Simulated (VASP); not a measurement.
LuAl3N4: relaxation of cell and atoms with PBE

Crystal: LuAl3N4.

```xyz
8
Lattice="4.4862 0.0000 0.0000 0.0000 4.4862 0.0000 0.0000 0.0000 4.4862" Properties=species:S:1:pos:R:3 pbc="T T T"
Lu    0.0000    0.0000    0.0000
Al    0.0000    2.2431    2.2431
Al    2.2431    0.0000    2.2431
Al    2.2431    2.2431    0.0000
N     2.2431    2.2431    2.2431
N     2.2431    0.0000    0.0000
N     0.0000    0.0000    2.2431
N     0.0000    2.2431    0.0000
```

The cell was built by a generator and needn't be a form met in nature.

| Quantity | Value |
| --- | --- |
| Program | VASP 6.6.1 |
| Task | relaxation of cell and atoms |
| Functional | PBE |
| Potentials or basis | VASP PAW PBE potentials, release 64 (Lu, Al, N) |
| Cutoff | 520 eV |
| k mesh | 3 × 3 × 3 |
| Occupations | gaussian, width 0.15 eV |
| Spin | no spin polarisation |
| Further INCAR settings | PREC = Normal; ALGO = Fast; EDIFF = 0.0001; IBRION = 2; EDIFFG = -0.08; NSW = 24; ISIF = 3 |

```json
{
 "Relaxed volume": "10.14 Å³/atom",
 "Relaxed cell": "a = 4.329 Å, b = 4.329 Å, c = 4.329 Å, α = 90.00°, β = 90.00°, γ = 90.00°",
 "Space group after relaxing (to 0.05 Å)": "Pm-3m (No. 221)",
 "Energy gained by relaxing": "67.2 meV/atom",
 "Ionic steps": "13",
 "Pressure after relaxing": "0.7 GPa",
 "Band gap on the k mesh": "1.44 eV, direct"
}
```

The path:
| step | energy change (eV) | largest force (eV/Å) | pressure (GPa) | volume (Å³) |
| --- | --- | --- | --- | --- |
| 1 | 0.0000 | 0.0000 | -21.61 | 90.29 |
| 2 | 2306.4498 | 0.0000 | 176.75 | 71.82 |
| 3 | 892.5629 | 0.0000 | -1007.34 | 87.67 |
| 4 | 41.6543 | 0.0000 | -447.08 | 73.70 |
| 5 | 0.2612 | 0.0000 | 34.84 | 72.34 |
| 6 | 0.1925 | 0.0000 | 34.66 | 72.68 |
| 7 | 0.1009 | 0.0000 | 29.34 | 73.19 |
| 8 | 0.8744 | 0.0000 | -13.56 | 88.57 |
| 9 | -0.5151 | 0.0000 | -3.41 | 82.83 |
| 10 | -0.5371 | 0.0000 | -7.18 | 81.67 |
| 11 | -0.3956 | 0.0000 | 12.74 | 77.35 |
| 12 | -0.5178 | 0.0000 | 14.85 | 80.04 |
| 13 | -0.5373 | 0.0000 | 0.66 | 81.12 |

Final structure:
```yaml
crystal:
  lattice:
    - [4.32897, 0.00000, 0.00000]
    - [0.00000, 4.32897, 0.00000]
    - [0.00000, 0.00000, 4.32897]
  atoms:
    - { symbol: Lu, position: [0.00000, 0.00000, 0.00000] }
    - { symbol: Al, position: [0.00000, 0.50000, 0.50000] }
    - { symbol: Al, position: [0.50000, 0.00000, 0.50000] }
    - { symbol: Al, position: [0.50000, 0.50000, 0.00000] }
    - { symbol: N, position: [0.50000, 0.50000, 0.50000] }
    - { symbol: N, position: [0.50000, 0.00000, 0.00000] }
    - { symbol: N, position: [0.00000, 0.00000, 0.50000] }
    - { symbol: N, position: [0.00000, 0.50000, 0.00000] }
```

Levels at points of the mesh, in eV from the valence-band top:
```csv
k point,band 24,band 25,band 26,band 27,band 28,band 29,band 30,band 31
"(0.00, 0.00, 0.00)",-2.13,0.00,0.00,0.00,1.44,1.44,2.00,2.00
```

Wall time 86 s on 4 MPI ranks on Intel(R) Xeon(R) 6975P-C (Granite Rapids), on a shared host, peak memory 0.12 GiB a rank.

Caveat: the k mesh is coarse (spacing up to 0.47 Å⁻¹), so the values aren't converged; spin-orbit coupling is left out, which moves the levels of the heavy elements; the relaxation stopped at a loose force limit of 0.08 eV/Å, so its end isn't a converged minimum.
